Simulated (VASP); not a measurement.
Calculation: PBEsol GGA, VASP's PBE PAW potentials (set 64) (plane waves; VASP).

A VASP calculation is set up with these files.

**POSCAR**
```
Cd(GaSe2)2
1
   -2.8564530000     2.8564530000     5.3393580000
    2.8564530000    -2.8564530000     5.3393580000
    2.8564530000     2.8564530000    -5.3393580000
Cd Ga Se
1 2 4
Direct
  0.0000000000   0.0000000000   0.0000000000
  0.2500000000   0.7500000000   0.5000000000
  0.5000000000   0.5000000000   0.0000000000
  0.8651200000   0.4004300000   0.9896700000
  0.5995700000   0.5892400000   0.4646900000
  0.4107600000   0.8754500000   0.0103300000
  0.1245500000   0.1348800000   0.5353100000
```

KPOINTS:
```
Automatic mesh
0
Gamma
3 3 3
0 0 0
```

### INCAR
```
SYSTEM = Cd(GaSe2)2
PREC = Accurate
ENCUT = 300
EDIFF = 1E-6
NELM = 100
ALGO = Normal
LREAL = .FALSE.
LASPH = .TRUE.
ISMEAR = 0
SIGMA = 0.01
GGA = PS
LMAXMIX = 4
LWAVE = .FALSE.
LCHARG = .FALSE.
ISIF = 2
```

POTCAR, in this order: Cd Ga_d Se (PBE.64 set). Program: vasp_std.

Output of the run:

OSZICAR:
```
       N       E                     dE             d eps       ncg     rms          rms(c)
DAV:   1     0.445927972164E+03    0.44593E+03   -0.21325E+04   483   0.145E+03
DAV:   2     0.307551435271E+02   -0.41517E+03   -0.40172E+03   499   0.430E+02
DAV:   3    -0.259483829815E+02   -0.56704E+02   -0.55631E+02   544   0.129E+02
DAV:   4    -0.282781220612E+02   -0.23297E+01   -0.23215E+01   539   0.293E+01
DAV:   5    -0.283261822614E+02   -0.48060E-01   -0.48031E-01   537   0.380E+00    0.906E+00
DAV:   6    -0.274273925835E+02    0.89879E+00   -0.17214E+00   619   0.228E+01    0.687E+00
DAV:   7    -0.273469792457E+02    0.80413E-01   -0.10359E+00   534   0.595E+00    0.267E+00
DAV:   8    -0.273436303173E+02    0.33489E-02   -0.20166E-01   513   0.517E+00    0.734E-01
DAV:   9    -0.273409234283E+02    0.27069E-02   -0.18981E-02   571   0.202E+00    0.200E-01
DAV:  10    -0.273413374804E+02   -0.41405E-03   -0.37253E-03   508   0.423E-01    0.792E-02
DAV:  11    -0.273413364794E+02    0.10010E-05   -0.84927E-04   571   0.433E-01    0.404E-02
DAV:  12    -0.273413667258E+02   -0.30246E-04   -0.12339E-04   542   0.179E-01    0.183E-02
DAV:  13    -0.273413632985E+02    0.34273E-05   -0.26696E-05   587   0.719E-02    0.110E-02
DAV:  14    -0.273413620931E+02    0.12054E-05   -0.13427E-05   592   0.636E-02    0.356E-03
DAV:  15    -0.273413623328E+02   -0.23972E-06   -0.30742E-06   361   0.167E-02
   1 F= -.27341362E+02 E0= -.27341362E+02  d E =-.169711E-21
```

### OUTCAR
```
------------------------ aborting loop because EDIFF is reached ----------------------------------------
  FORCE on cell =-STRESS in cart. coord.  units (eV):
  Direction    XX          YY          ZZ          XY          YZ          ZX
  --------------------------------------------------------------------------------------
  Total        2.4639364      2.4639364      2.2050099      0.0000009      0.0000000      0.0000000
  in kB       22.6535819     22.6535819     20.2729955      0.0000080      0.0000000      0.0000000
  external PRESSURE =      21.8600531 kB  Pullay stress =       0.0000000 kB
  volume of cell :      174.26
      direct lattice vectors                 reciprocal lattice vectors
    -2.856453000  2.856453000  5.339358000     0.000000000  0.175042264  0.093644217
     2.856453000 -2.856453000  5.339358000     0.175042264  0.000000000  0.093644217
     2.856453000  2.856453000 -5.339358000     0.175042264  0.175042264  0.000000000
  FREE ENERGIE OF THE ION-ELECTRON SYSTEM (eV)
  ---------------------------------------------------
  free  energy   TOTEN  =       -27.3413623328 eV

  energy  without entropy=      -27.3413623328  energy(sigma->0) =      -27.34136233
```
(Selected blocks of OUTCAR.)

At this cut-off the stress carries a Pulay error, which pulls relaxed volumes low.

The structure comes from a computed database's CdGa2Se4 entry (I-4); how it stands against other phases isn't given here. The cell was not relaxed at this level. The k-mesh is coarse (spacing up to 0.52 per Å, 2π included), so the numbers may not be converged in it.
